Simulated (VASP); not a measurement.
# Mo2IrRuSe2 (a cell with a defect) in VASP: a series of runs

One crystal, Mo2IrRuSe2 (a cell with a defect), is run at these levels: PBE; tasks: single point, molecular dynamics.

Everything below comes from runs of VASP 6.6.1. Logs are shortened: lines on timing, memory, paths and dates and some standing lists are left out, and cuts for length are marked.

### Step 1. Starting point

The cell holds a defect, 6 atoms: a = 5.045 Å, b = 4.905 Å, c = 8.709 Å, α = 88.68°, β = 87.94°, γ = 91.03°.

The cell was built by a generator and needn't be a form met in nature.

### Step 2. Single point, PBE

INCAR reads:

```
SYSTEM = Mo2IrRuSe2
  PREC = Accurate
  ENCUT = 520
  EDIFF = 1E-6
  ISMEAR = -1
  SIGMA = 0.1
  LREAL = .False.
  LASPH = .True.
  NELM = 80
  ALGO = Normal
  ISIF = 2
  LWAVE = .False.
  LCHARG = .False.
  GGA = PE
  NBANDS = 40
```

KPOINTS reads:

```
regular mesh
0
Gamma
  3 3 2
  0 0 0
```

POSCAR reads:

```
Mo2IrRuSe2
1.0
    5.0439680000     -0.0461230000      0.0919190000
   -0.0444410000      4.9044450000      0.0572480000
    0.1550310000      0.1002090000      8.7065720000
Mo Se Ru Ir
2 2 1 1
Direct
    1.0050944911      0.9855120393      0.5890027816
    0.5030281128      0.4665666656      0.4146395562
    0.0136646301      0.0451328371      0.0291863659
    0.4507952841      0.5732298931      0.9859248948
    0.0503528630      0.4993630632      0.2790342834
    0.4560724673      0.0259055373      0.7014554333
```

Potentials or basis: VASP PAW PBE potentials, release 64 (Mo_sv, Se, Ru_pv, Ir).

The run is started by

```bash
> cat potpaw_PBE.64/Mo_sv/POTCAR potpaw_PBE.64/Se/POTCAR potpaw_PBE.64/Ru_pv/POTCAR potpaw_PBE.64/Ir/POTCAR > POTCAR
> mpirun -np 1 vasp_std > vasp.out
```

OUTCAR:

```text
SYSTEM = Mo2IrRuSe2
   PREC = Accurate
   ENCUT = 520
   EDIFF = 1E-6
   ISMEAR = -1
   LREAL = .False.
   LASPH = .True.
   NELM = 80
   ISIF = 2
   GGA = PE

 ion  position               nearest neighbor table
   1  0.005  0.986  0.589-   6 2.52   6 2.92
   2  0.503  0.467  0.415-   5 2.61   5 2.96   6 3.26
   3  0.014  0.045  0.029-
   4  0.451  0.573  0.986-
   5  0.050  0.499  0.279-   2 2.61   2 2.96
   6  0.456  0.026  0.701-   1 2.52   1 2.92   2 3.26

  LATTYP: Found a triclinic cell.
 ALAT       =     6.9728626599
 B/A-ratio  =     2.3128187341
 C/A-ratio  =     3.0218826159
 COS(alpha) =     0.0049532706
 COS(beta)  =     0.5359773889
 COS(gamma) =     0.8419743397

  Lattice vectors:

 A1 = (  -4.9995270000,  -4.8583220000,  -0.1491670000)
 A2 = (  -9.8440230000,  -9.6164350000,   8.4082380000)
 A3 = ( -10.3535570000,  -5.0126170000, -17.6542300000)

Analysis of symmetry for initial positions (statically):
=====================================================================
 Subroutine PRICEL returns:
 Original cell was already a primitive cell.

 Routine SETGRP: Setting up the symmetry group for a
 triclinic supercell.

 Subroutine GETGRP returns: Found  1 space group operations
 (whereof  1 operations were pure point group operations)
 out of a pool of  2 trial point group operations.

The static configuration has the point symmetry C_1 .

Analysis of symmetry for dynamics (positions and initial velocities):
=====================================================================
 Subroutine PRICEL returns:
 Original cell was already a primitive cell.

 Routine SETGRP: Setting up the symmetry group for a
 triclinic supercell.

 Subroutine GETGRP returns: Found  1 space group operations
 (whereof  1 operations were pure point group operations)
 out of a pool of  2 trial point group operations.

The dynamic configuration has the point symmetry C_1 .

 Subroutine INISYM returns: Found  1 space group operations
 (whereof  1 operations are pure point group operations),
 and found     1 'primitive' translations

----------------------------------------------------------------------------------------

                                     Primitive cell

  volume of cell :     215.2645

  direct lattice vectors                    reciprocal lattice vectors
     5.043968000 -0.046123000  0.091919000     0.198338169  0.001838687 -0.003552812
    -0.044441000  4.904445000  0.057248000     0.001908277  0.203941757 -0.002381263
     0.155031000  0.100209000  8.706572000    -0.002106488 -0.001360382  0.114908932

  length of vectors
     5.045016315  4.904980438  8.708528719     0.198378508  0.203964585  0.114936290

  position of ions in fractional coordinates (direct lattice)
     0.005094491  0.985512039  0.589002782
     0.503028113  0.466566666  0.414639556
     0.013664630  0.045132837  0.029186366
     0.450795284  0.573229893  0.985924895
     0.050352863  0.499363063  0.279034283
     0.456072467  0.025905537  0.701455433

  ion indices of the primitive-cell ions
   primitive index   ion index
                 1           1
                 2           2
                 3           3
                 4           4
                 5           5
                 6           6

----------------------------------------------------------------------------------------

 KPOINTS: regular mesh

Automatic generation of k-mesh.
 Grid dimensions read from file:
 generate k-points for:    3    3    2

 Generating k-lattice:

  Cartesian coordinates                     Fractional coordinates (reciprocal lattice)
     0.066112723  0.000612896 -0.001184271     0.333333333  0.000000000  0.000000000
     0.000636092  0.067980586 -0.000793754    -0.000000000  0.333333333  0.000000000
    -0.001053244 -0.000680191  0.057454466     0.000000000  0.000000000  0.500000000

  Length of vectors
     0.066126169  0.067988195  0.057468145

  Shift w.r.t. Gamma in fractional coordinates (k-lattice)
     0.000000000  0.000000000  0.000000000

 Subroutine IBZKPT returns following result:
 ===========================================

 Found     10 irreducible k-points:

 Following reciprocal coordinates:
            Coordinates               Weight
  0.000000  0.000000  0.000000      1.000000
  0.333333  0.000000  0.000000      2.000000
 -0.000000  0.333333 -0.000000      2.000000
  0.333333  0.333333 -0.000000      2.000000
 -0.333333  0.333333 -0.000000      2.000000
  0.000000 -0.000000  0.500000      1.000000
  0.333333  0.000000  0.500000      2.000000
  0.000000  0.333333  0.500000      2.000000
  0.333333  0.333333  0.500000      2.000000
 -0.333333  0.333333  0.500000      2.000000
   k-points           NKPTS =     10   k-points in BZ     NKDIM =     10   number of bands    NBANDS=     40
   number of dos      NEDOS =    301   number of ions     NIONS =      6
   total plane-waves  NPLWV = 100800
   dimension x,y,z NGX =    40 NGY =   36 NGZ =   70
[... 74 lines left out ...]
      3     -40.7219      2.00000
      4     -40.5073      2.00000
      5     -40.4886      2.00000
      6     -33.9571      2.00000
[... 32 lines left out ...]
     39       2.5724      0.00012
     40       2.7954      0.00001

 k-point     2 :       0.3333    0.0000    0.0000
  band No.  band energies     occupation
      1     -59.8750      2.00000
      2     -59.8352      2.00000
      3     -40.7196      2.00000
      4     -40.5078      2.00000
      5     -40.4886      2.00000
      6     -33.9565      2.00000
[... 32 lines left out ...]
     39       2.6565      0.00005
     40       2.8312      0.00001

 k-point     3 :      -0.0000    0.3333   -0.0000
  band No.  band energies     occupation
      1     -59.8749      2.00000
      2     -59.8355      2.00000
      3     -40.7219      2.00000
      4     -40.5073      2.00000
      5     -40.4888      2.00000
      6     -33.9571      2.00000
[... 32 lines left out ...]
     39       2.3702      0.00092
     40       2.6103      0.00008

 k-point     4 :       0.3333    0.3333   -0.0000
  band No.  band energies     occupation
      1     -59.8750      2.00000
      2     -59.8352      2.00000
      3     -40.7196      2.00000
      4     -40.5078      2.00000
      5     -40.4888      2.00000
      6     -33.9574      2.00000
[... 32 lines left out ...]
     39       2.6783      0.00004
     40       2.7972      0.00001

 k-point     5 :      -0.3333    0.3333   -0.0000
  band No.  band energies     occupation
      1     -59.8750      2.00000
      2     -59.8352      2.00000
      3     -40.7196      2.00000
      4     -40.5078      2.00000
      5     -40.4888      2.00000
      6     -33.9575      2.00000
[... 32 lines left out ...]
     39       2.6331      0.00007
     40       2.8787      0.00001

 k-point     6 :       0.0000   -0.0000    0.5000
  band No.  band energies     occupation
      1     -59.8749      2.00000
      2     -59.8354      2.00000
      3     -40.7219      2.00000
      4     -40.5073      2.00000
      5     -40.4886      2.00000
      6     -33.9571      2.00000
[... 32 lines left out ...]
     39       2.3074      0.00173
     40       2.4706      0.00034

 k-point     7 :       0.3333    0.0000    0.5000
  band No.  band energies     occupation
      1     -59.8750      2.00000
      2     -59.8352      2.00000
      3     -40.7196      2.00000
      4     -40.5078      2.00000
      5     -40.4886      2.00000
      6     -33.9565      2.00000
[... 32 lines left out ...]
     39       2.5972      0.00010
     40       2.6825      0.00004

 k-point     8 :       0.0000    0.3333    0.5000
  band No.  band energies     occupation
      1     -59.8749      2.00000
      2     -59.8355      2.00000
      3     -40.7219      2.00000
      4     -40.5073      2.00000
      5     -40.4888      2.00000
      6     -33.9571      2.00000
[... 32 lines left out ...]
     39       2.4477      0.00043
     40       2.6691      0.00005

 k-point     9 :       0.3333    0.3333    0.5000
  band No.  band energies     occupation
      1     -59.8750      2.00000
      2     -59.8352      2.00000
      3     -40.7196      2.00000
      4     -40.5078      2.00000
      5     -40.4888      2.00000
      6     -33.9574      2.00000
[... 32 lines left out ...]
     39       2.6913      0.00004
     40       2.8939      0.00000

 k-point    10 :      -0.3333    0.3333    0.5000
  band No.  band energies     occupation
      1     -59.8750      2.00000
      2     -59.8352      2.00000
      3     -40.7196      2.00000
      4     -40.5078      2.00000
      5     -40.4888      2.00000
      6     -33.9575      2.00000
[... 32 lines left out ...]
     39       2.6928      0.00004
     40       2.8075      0.00001

------------------------ aborting loop because EDIFF is reached ----------------------------------------

  FORCE on cell =-STRESS in cart. coord.  units (eV):
  Direction    XX          YY          ZZ          XY          YZ          ZX
  --------------------------------------------------------------------------------------
  -------------------------------------------------------------------------------------
  Total      -32.4123886    -18.2512890    -25.6912940      0.0964587      1.5306462     -0.6674851
  in kB     -241.2399359   -135.8412623   -191.2159635      0.7179256     11.3923410     -4.9679792
  external PRESSURE =    -189.4323873 kB  Pullay stress =       0.0000000 kB

 VOLUME and BASIS-vectors are now :
 -----------------------------------------------------------------------------
  energy-cutoff  :      520.00
  volume of cell :      215.26
      direct lattice vectors                 reciprocal lattice vectors
     5.043968000 -0.046123000  0.091919000     0.198338169  0.001838687 -0.003552812
    -0.044441000  4.904445000  0.057248000     0.001908277  0.203941757 -0.002381263
     0.155031000  0.100209000  8.706572000    -0.002106488 -0.001360382  0.114908932

 POSITION                                       TOTAL-FORCE (eV/Angst)
 -----------------------------------------------------------------------------------
      0.07321      4.89218      5.18508         0.796028      0.338145     -0.844534
      2.58080      2.30660      3.68304        -1.233202     -0.083246      0.436305
      0.07144      0.22365      0.25795         0.335014      0.044707      0.440922
      2.40117      2.88938      8.65828        -0.478262      0.256827      0.356221
      0.27504      2.47474      2.46265         1.326943     -0.465685      0.916924
      2.40801      0.17631      6.15068        -0.746522     -0.090748     -1.305839
 -----------------------------------------------------------------------------------
    total drift:                               -0.000506     -0.000713      0.000221

  FREE ENERGIE OF THE ION-ELECTRON SYSTEM (eV)
  ---------------------------------------------------
  free  energy   TOTEN  =       -32.3919476025 eV

  energy  without entropy=      -31.9510102155  energy(sigma->0) =      -32.17147891
```

Run time: 78 s. Hardware: 1 thread of AMD EPYC 9R45 (Zen 5), shared host; peak memory 0.33 GiB.

Results:

```yaml
Free_energy: -32.3919 eV
Pressure: -18.9 GPa
Largest_force: 1.679 eV/Å
Band_gap_on_the_k_mesh: none (metal or under the smearing width)
```

Forces in eV/Å, atoms in the order of the input:
```
Mo   0.796  0.338 -0.845
Mo  -1.233 -0.083  0.436
Se   0.335  0.045  0.441
Se  -0.478  0.257  0.356
Ru   1.327 -0.466  0.917
Ir  -0.747 -0.091 -1.306
```

Caveat: the k mesh is coarse (spacing up to 0.43 Å⁻¹), so the values aren't converged; so large a pressure means that the cell lies far from this level's equilibrium, or that cutoff or potentials fall short. Spin-orbit coupling is left out, which matters for the levels of Ir.

### Step 3. Single point, PBE

INCAR reads:

```
ALGO = Fast
EDIFF = 1E-6
ENCUT = 520
GGA = PE
ISIF = 2
ISMEAR = -1
LASPH = True
LCHARG = False
LREAL = False
LWAVE = False
NBANDS = 40
NELM = 100
PREC = Accurate
SIGMA = 0.1
```

KPOINTS reads:

```
k-points
0
Gamma
  3 3 2
```

POSCAR reads:

```
Mo2IrRuSe2
1.0
    5.0439680000     -0.0461230000      0.0919190000
   -0.0444410000      4.9044450000      0.0572480000
    0.1550310000      0.1002090000      8.7065720000
Mo Se Ru Ir
2 2 1 1
Direct
    1.0147206478      0.9848274937      0.5861617510
    0.4970614193      0.4552371189      0.4149383014
    0.0094104175      0.0462756647      0.0328172574
    0.4583780937      0.5804311000      0.9867413747
    0.0442470779      0.5026269468      0.2775857669
    0.4560887958      0.0267585109      0.7016589196
```

Potentials or basis: VASP PAW PBE potentials, release 64 (Mo_sv, Se, Ru_pv, Ir).

The run is started by

```bash
> cat potpaw_PBE.64/Mo_sv/POTCAR potpaw_PBE.64/Se/POTCAR potpaw_PBE.64/Ru_pv/POTCAR potpaw_PBE.64/Ir/POTCAR > POTCAR
> mpirun -np 1 vasp_std > vasp.out
```

It took 2.3 min on 1 thread of AMD EPYC 9R45 (Zen 5), shared host; peak memory 0.34 GiB.

It converged, with:

```
Free energy            : -32.4354 eV
Pressure               : -18.9 GPa
Largest force          : 1.675 eV/Å
Band gap on the k mesh : none (metal or under the smearing width)
```

Forces in eV/Å, atoms in the order of the input:
```
Mo   1.005  0.373 -0.785
Mo  -1.288 -0.042  0.382
Se   0.280  0.032  0.562
Se  -0.417  0.294  0.317
Ru   1.285 -0.576  0.906
Ir  -0.866 -0.082 -1.382
```

Stress tensor (GPa, compression positive):
```
-23.78   0.09  -0.64
  0.09 -13.79   1.39
 -0.64   1.39 -19.09
```

Levels at points of the mesh, in eV from the Fermi level:
```
           k point  band 29  band 30  band 31  band 32  band 33  band 34
(0.00, 0.00, 0.00)    -0.37    -0.22    -0.09    -0.06    -0.02     0.18
(0.00, 0.00, 0.50)    -0.30    -0.20    -0.15     0.10     0.22     0.36
```

Caveat: the k mesh is coarse (spacing up to 0.43 Å⁻¹), so the values aren't converged; so large a pressure means that the cell lies far from this level's equilibrium, or that cutoff or potentials fall short.

### Step 4. Single point, PBE

INCAR reads:

```
SYSTEM = Mo2IrRuSe2
PREC     = Accurate       ! precision mode
ENCUT    = 520            ! plane-wave cutoff, eV
EDIFF    = 1E-7           ! SCF threshold, eV
ISMEAR   = -1             ! smearing method
SIGMA    = 0.1            ! smearing width, eV
LREAL    = .False.        ! projectors in reciprocal space
LASPH    = .True.         ! aspherical terms in the spheres
NELM     = 60             ! most SCF steps
ALGO     = Normal         ! electronic algorithm
ISIF     = 2              ! what is computed and relaxed
LWAVE    = .False.        ! write WAVECAR
LCHARG   = .False.        ! write CHGCAR
GGA      = PE             ! functional
NBANDS   = 40             ! bands
```

KPOINTS reads:

```
regular mesh
0
Gamma
  3 3 2
  0 0 0
```

POSCAR reads:

```
Mo2IrRuSe2
1.0
    5.0439680000     -0.0461230000      0.0919190000
   -0.0444410000      4.9044450000      0.0572480000
    0.1550310000      0.1002090000      8.7065720000
Mo Se Ru Ir
2 2 1 1
Direct
    1.0248319513      0.9849532015      0.5829268822
    0.4896580703      0.4454174652      0.4156017846
    0.0063413373      0.0473215501      0.0366089026
    0.4639830990      0.5872261504      0.9878347776
    0.0411388063      0.5044517601      0.2772059667
    0.4553295565      0.0274165777      0.7011353054
```

The run is started by

```bash
> cat potpaw_PBE.64/Mo_sv/POTCAR potpaw_PBE.64/Se/POTCAR potpaw_PBE.64/Ru_pv/POTCAR potpaw_PBE.64/Ir/POTCAR > POTCAR
> mpirun -np 1 vasp_std > vasp.out
```

It took 87 s on 1 thread of AMD EPYC 9R45 (Zen 5), shared host; peak memory 0.33 GiB.

Results (log left out):

* Free energy: -32.5659 eV
* Pressure: -18.7 GPa
* Largest force: 1.756 eV/Å
* Band gap on the k mesh: none (metal or under the smearing width)

Forces on the atoms (eV/Å):
```
Mo   1.200  0.396 -0.811
Mo  -1.478 -0.031  0.339
Se   0.240  0.025  0.666
Se  -0.373  0.326  0.293
Ru   1.355 -0.659  0.902
Ir  -0.944 -0.057 -1.388
```

Stress tensor (GPa, compression positive):
```
-23.19   0.09  -0.79
  0.09 -14.00   1.61
 -0.79   1.61 -18.90
```

Levels at points of the mesh, in eV from the Fermi level:
```
           k point  band 28  band 29  band 30  band 31  band 32  band 33  band 34  band 35
(0.00, 0.00, 0.00)    -0.77    -0.33    -0.18    -0.07    -0.05    -0.02     0.18     0.25
(0.00, 0.00, 0.50)    -0.72    -0.29    -0.23    -0.15     0.15     0.21     0.37     0.47
```

Caveat: the k mesh is coarse (spacing up to 0.43 Å⁻¹), so the values aren't converged; so large a pressure means that the cell lies far from this level's equilibrium, or that cutoff or potentials fall short. The run has no spin-orbit coupling, so splittings on Ir are missing.

### Step 5. Molecular dynamics, PBE

INCAR reads:

```
  PREC = Accurate
  ENCUT = 520
  EDIFF = 1E-5
  ISMEAR = -1
  SIGMA = 0.1
  LREAL = F
  LASPH = T
  NELM = 60
  ALGO = Fast
  ISIF = 2
  LWAVE = F
  LCHARG = F
  GGA = PE
  NBANDS = 40
  IBRION = 0
  NSW = 20
  POTIM = 1.5
  TEBEG = 900.0
  TEEND = 900.0
  ISYM = 0
  NELMIN = 4
  RANDOM_SEED = 996197 0 0
  MDALGO = 1
  ANDERSEN_PROB = 0.0
```

KPOINTS reads:

```
regular mesh
0
Gamma
  3 3 2
```

POSCAR reads:

```
Mo2IrRuSe2
1.0
    5.0439680000     -0.0461230000      0.0919190000
   -0.0444410000      4.9044450000      0.0572480000
    0.1550310000      0.1002090000      8.7065720000
Mo Se Ru Ir
2 2 1 1
Direct
    0.9973520000      0.9870120000      0.5907660000
    0.5062150000      0.4776670000      0.4149190000
    0.0187920000      0.0441110000      0.0262280000
    0.4419270000      0.5667120000      0.9856650000
    0.0592260000      0.4951020000      0.2815770000
    0.4552180000      0.0249540000      0.7004210000
```

The run is started by

```bash
> cat potpaw_PBE.64/Mo_sv/POTCAR potpaw_PBE.64/Se/POTCAR potpaw_PBE.64/Ru_pv/POTCAR potpaw_PBE.64/Ir/POTCAR > POTCAR
> mpirun -np 1 vasp_std > vasp.out
```

Wall time 8.1 min (1 thread of AMD EPYC 9R45 (Zen 5), shared host); peak memory 0.44 GiB.

Step by step:
```
step  potential energy change (eV)  largest force (eV/Å)  pressure (GPa)  volume (Å³)  temperature (K)
   1                        0.0000                1.8115          -18.84       215.26              908
   2                       -0.0123                1.8230          -18.85       215.26              927
   3                       -0.0270                1.8357          -18.80       215.26              950
   4                       -0.0442                1.8560          -18.79       215.26              977
   5                       -0.0640                1.8777          -18.76       215.26             1007
   6                       -0.0865                1.9024          -18.72       215.26             1042
   7                       -0.1117                1.9212          -18.61       215.26             1081
   8                       -0.1399                1.9532          -18.62       215.26             1125
   9                       -0.1712                1.9831          -18.55       215.26             1173
  10                       -0.2056                2.0168          -18.48       215.26             1226
  11                       -0.2435                2.0517          -18.42       215.26             1285
  12                       -0.2850                2.0903          -18.37       215.26             1349
  13                       -0.3303                2.1299          -18.29       215.26             1419
  14                       -0.3795                2.1725          -18.22       215.26             1496
  15                       -0.4330                2.2131          -18.10       215.26             1578
  16                       -0.4910                2.2562          -18.00       215.26             1668
  17                       -0.5537                2.3006          -17.94       215.26             1765
  18                       -0.6214                2.3465          -17.81       215.26             1870
  19                       -0.6944                2.3904          -17.68       215.26             1983
  20                       -0.7728                2.4358          -17.58       215.26             2104
```

Caveat: the k mesh is coarse (spacing up to 0.43 Å⁻¹), so the values aren't converged.
